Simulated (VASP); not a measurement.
# KLiH2 (CuAu-ordered zincblende type (invented)) (Pmm2) in VASP: relaxation of the atoms with PBEsol

Aim: the relaxation of the atoms of KLiH2 (CuAu-ordered zincblende type (invented)) with PBEsol.

Everything below comes from runs of VASP 6.6.1. Logs are shortened: lines on timing, memory, paths and dates and some standing lists are left out, and cuts for length are marked.

## (1) The cell of the first run

It takes space group Pmm2 (No. 25, orthorhombic). Conventional cell: a = 4.057 Å, b = 4.077 Å, c = 3.753 Å, α = 90.00°, β = 90.00°, γ = 90.00°. Li (site symmetry mm2) has 4 H at 2.04 to 2.05 Å within 2.7 Å. K (site symmetry mm2) has 8 H at 2.62 to 2.92 Å and 8 Li at 3.43 Å within 3.5 Å. H (site symmetry mm2) has 2 Li at 2.05 Å and 2 K at 2.62 Å within 2.7 Å. Within 2.7 Å of H (site symmetry mm2) lie 2 Li at 2.04 Å and 2 K at 2.63 Å.

## (2) Relaxation of the atoms, PBEsol (strain xx of -0.005)

Contents of INCAR:

```
SYSTEM = KLiH2
  PREC = Accurate
  ENCUT = 520
  EDIFF = 1E-6
  ISMEAR = 0
  SIGMA = 0.01
  LREAL = .False.
  LASPH = .True.
  NELM = 100
  ALGO = Normal
  ISIF = 2
  LWAVE = .False.
  LCHARG = .False.
  GGA = PS
  IBRION = 2
  NSW = 50
  EDIFFG = -0.002
```

Contents of KPOINTS:

```
regular mesh
0
Gamma
  6 6 6
  0 0 0
```

Contents of POSCAR:

```
KLiH2
1.0
    4.0570081760      0.0000000000      0.0000000000
    0.0000000000      4.0773951517      0.0000000000
    0.0000000000      0.0000000000      3.7528443250
Li K H
1 1 2
Direct
    0.0000000000      0.0000000000      0.0000000000
    0.5000000000      0.5000000000      0.5000000000
    0.0000000000      0.5000000000      0.0576952118
    0.5000000000      0.0000000000      0.9423047882
```

Potentials or basis: VASP PAW PBE potentials, release 64 (Li_sv, K_sv, H).

Started as:

```sh
> cat potpaw_PBE.64/Li_sv/POTCAR potpaw_PBE.64/K_sv/POTCAR potpaw_PBE.64/H/POTCAR > POTCAR
> mpirun -np 1 vasp_std > vasp.out
```

OUTCAR:

```text
SYSTEM = KLiH2
   PREC = Accurate
   ENCUT = 520
   EDIFF = 1E-6
   ISMEAR = 0
   LREAL = .False.
   LASPH = .True.
   NELM = 100
   ISIF = 2
   GGA = PS
   IBRION = 2
   NSW = 50
   EDIFFG = -0.002

 ion  position               nearest neighbor table
   1  0.000  0.000  0.000-
   2  0.500  0.500  0.500-
   3  0.000  0.500  0.058-
   4  0.500  0.000  0.942-

  LATTYP: Found a simple orthorhombic cell.
 ALAT       =     3.7528443250
 B/A-ratio  =     1.0810488858
 C/A-ratio  =     1.0864812922

  Lattice vectors:

 A1 = (   0.0000000000,   0.0000000000,   3.7528443250)
 A2 = (   4.0570081760,   0.0000000000,   0.0000000000)
 A3 = (   0.0000000000,   4.0773951517,   0.0000000000)

Analysis of symmetry for initial positions (statically):
=====================================================================
 Subroutine PRICEL returns:
 Original cell was already a primitive cell.

 Routine SETGRP: Setting up the symmetry group for a
 simple orthorhombic supercell.

 Subroutine GETGRP returns: Found  4 space group operations
 (whereof  4 operations were pure point group operations)
 out of a pool of  8 trial point group operations.

The static configuration has the point symmetry C_2v.

Analysis of symmetry for dynamics (positions and initial velocities):
=====================================================================
 Subroutine PRICEL returns:
 Original cell was already a primitive cell.

 Routine SETGRP: Setting up the symmetry group for a
 simple orthorhombic supercell.

 Subroutine GETGRP returns: Found  4 space group operations
 (whereof  4 operations were pure point group operations)
 out of a pool of  8 trial point group operations.

The dynamic configuration has the point symmetry C_2v.

 Subroutine INISYM returns: Found  4 space group operations
 (whereof  4 operations are pure point group operations),
 and found     1 'primitive' translations

----------------------------------------------------------------------------------------

                                     Primitive cell

  volume of cell :      62.0796

  direct lattice vectors                    reciprocal lattice vectors
     4.057008176  0.000000000  0.000000000     0.246487056  0.000000000  0.000000000
     0.000000000  4.077395152  0.000000000     0.000000000  0.245254620  0.000000000
     0.000000000  0.000000000  3.752844325     0.000000000  0.000000000  0.266464557

  length of vectors
     4.057008176  4.077395152  3.752844325     0.246487056  0.245254620  0.266464557
[... 99 lines left out ...]
   EFERMI =   0.00;   METHOD = LEGACY
   ISMEAR =     0;   SIGMA  =   0.01  broadening in eV -4-tet -1-fermi 0-gaus
   EFERMI_NEDOS =   21; number of points for ismear=-14 and -15
   IALGO  =     38    algorithm
   IMIX   =      4    mixing-type and parameters
     AMIX     =   0.40;   BMIX     =  1.00
     AMIX_MAG =   1.60;   BMIX_MAG =  1.00
  volume/ion in A,a.u.               =      15.52       104.73
  Fermi-wavevector in a.u.,A,eV,Ry     =   0.996478  1.883071 13.510158  0.992969
  Thomas-Fermi vector in A             =   2.128569
   LORBIT       =      0    0 simple, 1 ext, 2 COOP (PROOUT), +10 PAW based schemes
   GGA     = PS    functional components
   LHFCALC =     F    Hartree Fock is set to
   AEXX    =    0.0000 exact exchange contribution
   IVDW    =     0    specifies the selected vdW correction
   LEPSILON=     F    determine dielectric tensor
   LRPA    =     F    only Hartree local field effects (RPA)
 conjugate gradient relaxation of ions
 non-spin polarized calculation
 Gauss-broadening in eV      SIGMA  =   0.01
  energy-cutoff  :      520.00
  volume of cell :       62.08
 maximum number of plane-waves:      1696
   NGX = 15   NGY = 15   NGZ = 13

--------------------------------------- Ionic step        1  -------------------------------------------

 number of electron      13.9999998 magnetization

 Free energy of the ion-electron system (eV)
  ---------------------------------------------------
  ext. energy  EPLUGINS =         0.00000000
  ---------------------------------------------------
  free energy    TOTEN  =       -10.42176033 eV

  energy without entropy =      -10.42176033  energy(sigma->0) =      -10.42176033

------------------------ aborting loop because EDIFF is reached ----------------------------------------

  FORCE on cell =-STRESS in cart. coord.  units (eV):
  Direction    XX          YY          ZZ          XY          YZ          ZX
  --------------------------------------------------------------------------------------
  -------------------------------------------------------------------------------------
  Total        0.0632056      0.0185368      0.0040823      0.0000000      0.0000000      0.0000000
  in kB        1.6312365      0.4784062      0.1053588      0.0000000      0.0000000      0.0000000
  external PRESSURE =       0.7383338 kB  Pullay stress =       0.0000000 kB
[... 101 lines left out ...]
--------------------------------------- Ionic step        4  -------------------------------------------

 number of electron      13.9999998 magnetization

 Free energy of the ion-electron system (eV)
  ---------------------------------------------------
  ext. energy  EPLUGINS =         0.00000000
  ---------------------------------------------------
  free energy    TOTEN  =       -10.42178336 eV

  energy without entropy =      -10.42178336  energy(sigma->0) =      -10.42178336

 E-fermi :  -0.2574     XC(G=0):  -7.6973

 val. band max:       -0.3049843784   @ k =   0.0000   0.0000   0.3333
 cond. band min:       1.0083027027   @ k =   0.0000   0.1667   0.5000
 fundamental gap:      1.3132870811
 Fermi energy:        -0.2574426162

 k-point     1 :       0.0000    0.0000    0.0000
  band No.  band energies     occupation
      1     -45.3223      2.00000
      2     -29.7055      2.00000
      3     -13.2766      2.00000
      4     -13.2723      2.00000
      5     -13.0908      2.00000
      6      -4.3124      2.00000
      7      -0.6207      2.00000
      8       3.9157      0.00000
      9       5.2247      0.00000
     10       5.2886      0.00000
     11       6.5982      0.00000
[... 309 lines left out ...]
 k-point    24 :       0.5000    0.1667    0.1667
  band No.  band energies     occupation
      1     -45.3219      2.00000
      2     -29.6855      2.00000
      3     -13.4617      2.00000
      4     -13.2981      2.00000
      5     -13.1527      2.00000
      6      -2.5696      2.00000
      7      -2.1815      2.00000
      8       2.8985      0.00000
      9       5.2101      0.00000
     10       5.2915      0.00000
     11       5.9710      0.00000

 [... further k-points ...]
[... 5 lines left out ...]
  --------------------------------------------------------------------------------------
  -------------------------------------------------------------------------------------
  Total        0.0558513      0.0284960      0.0035079      0.0000000      0.0000000      0.0000000
  in kB        1.4414335      0.7354378      0.0905327      0.0000000      0.0000000      0.0000000
  external PRESSURE =       0.7558014 kB  Pullay stress =       0.0000000 kB
[... 19 lines left out ...]
  FREE ENERGIE OF THE ION-ELECTRON SYSTEM (eV)
  ---------------------------------------------------
  free  energy   TOTEN  =       -10.4217833573 eV

  energy  without entropy=      -10.4217833573  energy(sigma->0) =      -10.42178336

 reached required accuracy - stopping structural energy minimisation
```

CONTCAR:

```text
KLiH2
   1.00000000000000
     4.0570081760000001    0.0000000000000000    0.0000000000000000
     0.0000000000000000    4.0773951517000002    0.0000000000000000
     0.0000000000000000    0.0000000000000000    3.7528443249999999
  Li              K               H
     1     1     2
Direct
     0.0000000000000000    0.0000000000000000    0.0001140545208916
     0.5000000000000000    0.5000000000000000    0.5009606892597639
     0.0000000000000000    0.5000000000000000    0.0568971530137677
     0.5000000000000000    0.0000000000000000    0.9420281032055767

  0.00000000E+00  0.00000000E+00  0.00000000E+00
  0.00000000E+00  0.00000000E+00  0.00000000E+00
  0.00000000E+00  0.00000000E+00  0.00000000E+00
  0.00000000E+00  0.00000000E+00  0.00000000E+00
```

Run time: 1.7 min. Hardware: 1 thread of Intel Xeon 8259CL, shared host; peak memory 0.19 GiB.

What came out:

```yaml
Free_energy: -10.4218 eV
Energy_gained_by_relaxing: 0.0 meV/atom
Ionic_steps: 4
Band_gap_on_the_k_mesh: 1.31 eV (least direct gap 1.61 eV)
```

Final structure:
```
Li K H
1.0
     4.05701    0.00000    0.00000
     0.00000    4.07740    0.00000
     0.00000    0.00000    3.75284
Li K H
1 1 2
Cartesian
  0.0000 0.0000 0.0004
  2.0285 2.0387 1.8800
  0.0000 2.0387 0.2135
  2.0285 0.0000 3.5353
```

Levels at points of the mesh, in eV from the valence-band top:
```csv
k point,band 5,band 6,band 7,band 8,band 9,band 10
"(0.00, 0.00, 0.00)",-12.79,-4.01,-0.32,4.22,5.53,5.59
"(0.50, 0.00, 0.00)",-12.77,-2.66,-1.93,4.97,5.00,5.50
"(0.00, 0.50, 0.00)",-12.77,-2.66,-1.95,5.00,5.02,5.51
"(0.50, 0.50, 0.00)",-12.75,-1.73,-1.71,1.66,3.69,7.28
"(0.00, 0.00, 0.50)",-12.93,-2.51,-0.18,1.44,4.95,5.00
"(0.50, 0.00, 0.50)",-12.92,-1.87,-1.55,2.59,3.71,6.59
"(0.00, 0.50, 0.50)",-12.91,-1.87,-1.54,2.57,3.71,6.62
"(0.50, 0.50, 0.50)",-13.05,-1.85,-1.84,2.57,5.41,5.98
```

Caveat: the cell differs from its parent crystal (strain xx of -0.005); the cutoff is under 1.25 times the usual one of these potentials, so pressure, stress and relaxed cells hold a basis-set (Pulay) error; the PAW data sets were made with another functional, which shifts forces and pressure a little.
